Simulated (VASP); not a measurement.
All values below come from PBEsol GGA, VASP's PBE PAW potentials (set 64) (plane waves; VASP).

A VASP calculation is set up with these files.

**INCAR**
```
! general
SYSTEM  = MgSe
PREC    = Accurate
ENCUT   = 480   ! plane-wave cut-off (eV)
LREAL   = .FALSE.   ! projection in real space or not
LASPH   = .TRUE.   ! aspherical one-centre terms

! electronic loop
EDIFF   = 1E-6   ! SCF stop (eV)
NELM    = 100   ! most electronic steps
ALGO    = Normal
LMAXMIX = 4

! smearing
ISMEAR  = 0   ! Gaussian
SIGMA   = 0.05   ! width (eV)

! functional
GGA     = PS   ! PBEsol

! ions
IBRION  = 2   ! conjugate gradients
NSW     = 60   ! most ionic steps
ISIF    = 3   ! ions, shape and volume
EDIFFG  = -0.01   ! ionic stop

! output
LWAVE   = .FALSE.
LCHARG  = .FALSE.
```

File KPOINTS:
```
K-points
0
Gamma
  8 8 8
```

**POSCAR**
```
MgSe
1
    0.0000000000     2.7300000000     2.7300000000
    2.7300000000     0.0000000000     2.7300000000
    2.7300000000     2.7300000000     0.0000000000
Mg Se
1 1
Direct
  0.0000000000   0.0000000000   0.0000000000
  0.5000000000   0.5000000000   0.5000000000
```

POTCAR, in this order: Mg Se (PBE.64 set). Program: vasp_std.

The resulting files:

### OUTCAR
```
 ion  position               nearest neighbor table
   1  0.000  0.000  0.000-   2 2.73   2 2.73   2 2.73   2 2.73   2 2.73   2 2.73
   2  0.500  0.500  0.500-   1 2.73   1 2.73   1 2.73   1 2.73   1 2.73   1 2.73
  LATTYP: Found a face centered cubic cell.
 ALAT       =     5.4600000000
 Subroutine PRICEL returns:
 Original cell was already a primitive cell.
 Subroutine GETGRP returns: Found 48 space group operations
The static configuration has the point symmetry O_h .
The dynamic configuration has the point symmetry O_h .
 Subroutine INISYM returns: Found 48 space group operations
 Subroutine IBZKPT returns following result:
 Found     29 irreducible k-points:

 Following reciprocal coordinates:
            Coordinates               Weight
  0.000000  0.000000  0.000000      1.000000
  0.125000  0.000000  0.000000      8.000000
  0.250000  0.000000  0.000000      8.000000
  0.375000  0.000000  0.000000      8.000000
  0.500000  0.000000  0.000000      4.000000
  0.125000  0.125000  0.000000      6.000000
  0.250000  0.125000  0.000000     24.000000
  0.375000  0.125000  0.000000     24.000000
  0.500000  0.125000  0.000000     24.000000
...
```

**OSZICAR**
```
       N       E                     dE             d eps       ncg     rms          rms(c)
DAV:   1     0.210249328956E+02    0.21025E+02   -0.35733E+03   488   0.766E+02
DAV:   2    -0.745029196187E+01   -0.28475E+02   -0.27880E+02   600   0.964E+01
DAV:   3    -0.840484470244E+01   -0.95455E+00   -0.95455E+00   568   0.245E+01
DAV:   4    -0.840783843890E+01   -0.29937E-02   -0.29937E-02   704   0.157E+00
DAV:   5    -0.840784084988E+01   -0.24110E-05   -0.24109E-05   592   0.382E-02    0.291E+00
DAV:   6    -0.815410419105E+01    0.25374E+00   -0.52302E-01   504   0.333E+00    0.183E+00
DAV:   7    -0.810791631393E+01    0.46188E-01   -0.21191E-01   600   0.223E+00    0.876E-01
DAV:   8    -0.810556053502E+01    0.23558E-02   -0.73172E-03   536   0.595E-01    0.193E-01
DAV:   9    -0.810552481933E+01    0.35716E-04   -0.11783E-04   624   0.795E-02    0.119E-01
DAV:  10    -0.810552180948E+01    0.30099E-05   -0.10638E-04   552   0.523E-02    0.212E-02
DAV:  11    -0.810552014723E+01    0.16622E-05   -0.72271E-06   560   0.148E-02    0.628E-03
DAV:  12    -0.810552020154E+01   -0.54311E-07   -0.35661E-07   264   0.397E-03
   1 F= -.81055202E+01 E0= -.81055202E+01  d E =-.810552E+01
       N       E                     dE             d eps       ncg     rms          rms(c)
DAV:   1    -0.810741535303E+01   -0.18952E-02   -0.32430E-02   536   0.109E+00    0.212E-01
DAV:   2    -0.810606591745E+01    0.13494E-02   -0.32220E-03   480   0.300E-01    0.712E-02
DAV:   3    -0.810586460898E+01    0.20131E-03   -0.10646E-03   520   0.169E-01    0.405E-02
DAV:   4    -0.810586191764E+01    0.26913E-05   -0.10334E-05   520   0.257E-02    0.228E-02
DAV:   5    -0.810586135806E+01    0.55958E-06   -0.28768E-06   504   0.125E-02
   2 F= -.81058614E+01 E0= -.81058614E+01  d E =-.341157E-03
       N       E                     dE             d eps       ncg     rms          rms(c)
DAV:   1    -0.810591434516E+01   -0.52428E-04   -0.81781E-04   536   0.172E-01    0.350E-02
DAV:   2    -0.810587910170E+01    0.35243E-04   -0.83649E-05   480   0.483E-02    0.120E-02
DAV:   3    -0.810587354742E+01    0.55543E-05   -0.27578E-05   520   0.273E-02    0.607E-03
DAV:   4    -0.810587329211E+01    0.25531E-06   -0.25569E-07   264   0.411E-03
   3 F= -.81058733E+01 E0= -.81058733E+01  d E =-.353091E-03
```

OUTCAR:
```
------------------------ aborting loop because EDIFF is reached ----------------------------------------
  FORCE on cell =-STRESS in cart. coord.  units (eV):
  Direction    XX          YY          ZZ          XY          YZ          ZX
  --------------------------------------------------------------------------------------
  Total        0.0007979      0.0007979      0.0007979      0.0000000      0.0000000     -0.0000000
  in kB        0.0316211      0.0316211      0.0316211      0.0000000      0.0000000     -0.0000000
  external PRESSURE =       0.0316211 kB  Pullay stress =       0.0000000 kB
  volume of cell :       40.43
      direct lattice vectors                 reciprocal lattice vectors
    -0.000000000  2.724074922  2.724074922    -0.183548549  0.183548549  0.183548549
     2.724074922 -0.000000000  2.724074922     0.183548549 -0.183548549  0.183548549
     2.724074922  2.724074922  0.000000000     0.183548549  0.183548549 -0.183548549
 POSITION                                       TOTAL-FORCE (eV/Angst)
 -----------------------------------------------------------------------------------
      0.00000      0.00000      0.00000        -0.000000     -0.000000     -0.000000
      2.72407      2.72407      2.72407         0.000000      0.000000      0.000000
 -----------------------------------------------------------------------------------
    total drift:                                0.000000      0.000000      0.000000
  FREE ENERGIE OF THE ION-ELECTRON SYSTEM (eV)
  ---------------------------------------------------
  free  energy   TOTEN  =        -8.1058732921 eV

  energy  without entropy=       -8.1058732921  energy(sigma->0) =       -8.10587329

 reached required accuracy - stopping structural energy minimisation
```
(Selected blocks of OUTCAR.)

File CONTCAR:
```
MgSe
   1.00000000000000
    -0.0000000000000000    2.7240749215150371    2.7240749215150371
     2.7240749215150371   -0.0000000000000000    2.7240749215150371
     2.7240749215150371    2.7240749215150371    0.0000000000000000
  Mg              Se
     1     1
Direct
     0.0000000000000000    0.0000000000000000    0.0000000000000000
     0.5000000000000000    0.5000000000000000    0.5000000000000000
```

The compound is MgSe in the rock salt structure. This run relaxes it. Symmetry was kept, so distortions that lower it aren't found.
